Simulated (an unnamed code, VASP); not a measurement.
K3AlO2 in VASP and in the unnamed code

Contents of INCAR:

```
SYSTEM = K3AlO2
PREC = Accurate
ENCUT = 600
EDIFF = 1E-6
ISMEAR = 0
SIGMA = 0.1
LREAL = .False.
LASPH = .True.
NELM = 60
ALGO = Normal
ISIF = 3
LWAVE = .False.
LCHARG = .False.
GGA = PE
IBRION = 2
NSW = 90
EDIFFG = -0.04
```

Contents of KPOINTS:

```
Automatic mesh
0
Gamma
  3 3 3
  0 0 0
```

POSCAR

```
K3AlO2
1.0
    3.2952719300      1.9025261400      3.6659058000
   -3.2952719300      1.9025261400      3.6659058000
    0.0000000000     -3.8050522700      3.6659058000
K Al O
3 1 2
Direct
    0.0000000000      0.0000000000      0.5000000000
    0.5000000000      0.0000000000      0.0000000000
    0.0000000000      0.5000000000      0.0000000000
    0.5000000000      0.5000000000      0.5000000000
    0.2756678600      0.2756678600      0.2756678600
    0.7243321400      0.7243321400      0.7243321400
```

Input for the unnamed code:

```yaml
crystal:
  lattice:
    - [3.29527193, 1.90252614, 3.6659058]
    - [-3.29527193, 1.90252614, 3.6659058]
    - [0.0, -3.80505227, 3.6659058]
  atoms:
    - { symbol: K, position: [0.0, 0.0, 0.5] }
    - { symbol: K, position: [0.5, 0.0, 0.0] }
    - { symbol: K, position: [0.0, 0.5, 0.0] }
    - { symbol: Al, position: [0.5, 0.5, 0.5] }
    - { symbol: O, position: [0.27566786, 0.27566786, 0.27566786] }
    - { symbol: O, position: [0.72433214, 0.72433214, 0.72433214] }
basis:
  ecutwfc: 420
kpoints:
  mp_grid: { grid: [3, 3, 3] }
hamiltonian:
  xc: pbe
scf:
  occupations: { method: gaussian, width: 0.1 }
  lower_state_search: "off"
output:
  forces: true
  stress: true
  eigenvalues: true
relax:
  adjacent_minimum: "off"
  f_tol: 0.04
  max_steps: 70
  cell: { stress_tol: 0.4 }
```

Alike in both runs: task relaxation of cell and atoms; functional PBE; k mesh 3 × 3 × 3; occupations gaussian, width 0.1 eV; no spin polarisation.

|  | VASP | unnamed code |
| --- | --- | --- |
| version | VASP 6.6.1 | unnamed code |
| potentials or method | VASP PAW PBE potentials, release 64 (K_sv, Al, O) | scalar-relativistic, plane waves, PAW |
| plane-wave cutoff (eV) | 600 | 420 |
| valence electrons in the cell | 42 | 42 |

|  | VASP | unnamed code | unnamed code less VASP |
| --- | --- | --- | --- |
| gap on the k mesh at the Fermi level, each at its own relaxed structure (eV) | 0.57 | 0.54 | -0.029 |
| relaxed volume (Å³/atom) | 28.76 | 29.54 | +0.789 |
| relaxed cell length with the largest relative difference (Å) | 5.573 | 5.625 | +0.0525 |
| energy change over the relaxation (meV/atom) | -953 | -952 | +1.1 |

Caveats: the volume moved by over 15 % (VASP); an odd mesh through Γ misses points on the zone boundary, where band edges often lie.

How long it took:

|  | VASP | unnamed code |
| --- | --- | --- |
| wall time | not given | 59 s |
| run on | 1 core | 1 thread |
| processor | Intel Xeon Platinum 8375C (Ice Lake) | AMD EPYC (Zen 3) |
| launch command | `mpirun -np 1 vasp_std > vasp.out` | `dft run input.yaml --threads 1 --pin off --max-ram 2560MiB --backend cpu --events-out ev --progress --plain --runs-dir out` |

Each run was timed once on a shared host, so it is rough. The unnamed code's time covers its whole relaxation, of 12 steps. The unnamed code was a development build. These times show the scale of the cost.
